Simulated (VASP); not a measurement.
Calculation: PBE GGA + U (Dudarev), VASP's PBE PAW potentials (set 64) (plane waves; VASP 6.6.1).

VASP input:

INCAR:
```
SYSTEM = VN
PREC = Accurate
ENCUT = 520
EDIFF = 1E-6
NELM = 100
ALGO = Normal
LREAL = .FALSE.
LASPH = .TRUE.
ISMEAR = 1
SIGMA = 0.1
GGA = PE
LMAXMIX = 4
LWAVE = .FALSE.
LCHARG = .FALSE.
ISIF = 2
LDAU = .TRUE.
LDAUTYPE = 2
LDAUL = 2 -1
LDAUU = 1.0 0
LDAUJ = 0 0
LDAUPRINT = 1
LORBIT = 10
```

KPOINTS:
```
Regular mesh
0
gamma
  14 14 14
```

**POSCAR**
```
VN
4.140
  0.0000000000   0.5000000000   0.5000000000
  0.5000000000   0.0000000000   0.5000000000
  0.5000000000   0.5000000000   0.0000000000
V N
1 1
Direct
  0.0000000000   0.0000000000   0.0000000000
  0.5000000000   0.5000000000   0.5000000000
```

POTCAR, in this order: V_sv N (PBE.64 set). Program: vasp_std.

Output

File OUTCAR:
```
 ion  position               nearest neighbor table
   1  0.000  0.000  0.000-   2 2.07   2 2.07   2 2.07   2 2.07   2 2.07   2 2.07
   2  0.500  0.500  0.500-   1 2.07   1 2.07   1 2.07   1 2.07   1 2.07   1 2.07
  LATTYP: Found a face centered cubic cell.
 ALAT       =     4.1400000000
 Subroutine PRICEL returns:
 Original cell was already a primitive cell.
 Subroutine GETGRP returns: Found 48 space group operations
The static configuration has the point symmetry O_h .
The dynamic configuration has the point symmetry O_h .
 Subroutine INISYM returns: Found 48 space group operations
 Subroutine IBZKPT returns following result:
 Found    104 irreducible k-points:

 Following reciprocal coordinates:
            Coordinates               Weight
  0.000000  0.000000  0.000000      1.000000
  0.071429  0.000000  0.000000      8.000000
  0.142857  0.000000  0.000000      8.000000
  0.214286  0.000000  0.000000      8.000000
  0.285714  0.000000  0.000000      8.000000
  0.357143  0.000000  0.000000      8.000000
  0.428571  0.000000  0.000000      8.000000
  0.500000  0.000000  0.000000      4.000000
  0.071429  0.071429  0.000000      6.000000
...
```

OSZICAR:
```
       N       E                     dE             d eps       ncg     rms          rms(c)
DAV:   1     0.147647270961E+03    0.14765E+03   -0.10023E+04  2704   0.157E+03
DAV:   2    -0.159052893552E+02   -0.16355E+03   -0.15857E+03  2909   0.425E+02
DAV:   3    -0.236311946194E+02   -0.77259E+01   -0.76171E+01  2987   0.938E+01
DAV:   4    -0.237458319044E+02   -0.11464E+00   -0.11447E+00  3049   0.112E+01
DAV:   5    -0.237470426799E+02   -0.12108E-02   -0.12107E-02  3074   0.110E+00    0.290E+01
DAV:   6    -0.193612896189E+02    0.43858E+01   -0.33824E+01  3432   0.736E+01    0.981E+00
DAV:   7    -0.183723040073E+02    0.98899E+00   -0.85364E+00  3157   0.368E+01    0.917E+00
DAV:   8    -0.182381280609E+02    0.13418E+00   -0.81716E-01  2934   0.134E+01    0.128E+00
DAV:   9    -0.182215152814E+02    0.16613E-01   -0.48154E-02  2936   0.321E+00    0.392E-01
DAV:  10    -0.182200823954E+02    0.14329E-02   -0.53158E-03  3542   0.980E-01    0.319E-01
DAV:  11    -0.182197608539E+02    0.32154E-03   -0.23207E-03  2729   0.657E-01    0.145E-01
DAV:  12    -0.182197312106E+02    0.29643E-04   -0.41093E-04  2729   0.287E-01    0.419E-02
DAV:  13    -0.182197232425E+02    0.79681E-05   -0.28719E-05  2724   0.833E-02    0.667E-03
DAV:  14    -0.182197231062E+02    0.13624E-06   -0.10592E-06  1847   0.129E-02
   1 F= -.18219723E+02 E0= -.18219810E+02  d E =0.259429E-03
```

**OUTCAR**
```
------------------------ aborting loop because EDIFF is reached ----------------------------------------
  FORCE on cell =-STRESS in cart. coord.  units (eV):
  Direction    XX          YY          ZZ          XY          YZ          ZX
  --------------------------------------------------------------------------------------
  Total       -0.2183823     -0.2183823     -0.2183823     -0.0000000     -0.0000000      0.0000000
  in kB      -19.7236335    -19.7236335    -19.7236335     -0.0000000     -0.0000000      0.0000000
  external PRESSURE =     -19.7236335 kB  Pullay stress =       0.0000000 kB
  volume of cell :       17.74
      direct lattice vectors                 reciprocal lattice vectors
     0.000000000  2.070000000  2.070000000    -0.241545894  0.241545894  0.241545894
     2.070000000  0.000000000  2.070000000     0.241545894 -0.241545894  0.241545894
     2.070000000  2.070000000  0.000000000     0.241545894  0.241545894 -0.241545894
  FREE ENERGIE OF THE ION-ELECTRON SYSTEM (eV)
  ---------------------------------------------------
  free  energy   TOTEN  =       -18.2197231062 eV

  energy  without entropy=      -18.2199825350  energy(sigma->0) =      -18.21980958

 total charge

# of ion       s       p       d       tot
------------------------------------------
    1        2.237   6.272   3.106  11.616
    2        1.245   2.511   0.000   3.756
--------------------------------------------------
tot          3.482   8.783   3.106  15.371
```
(Selected blocks of OUTCAR.)

The compound is VN in the rock salt structure, which distorts at low temperature. The cell was not relaxed at this level. The run is one of a series of settings (LDAU = .TRUE., LDAUJ = 0 0, LDAUL = 2 -1, LDAUTYPE = 2, LDAUU = 1.0 0 against the base run), some of them coarse on purpose. The run is not spin-polarised, so no magnetic state was tried. VASP warned that the highest band is occupied, so more bands are needed.
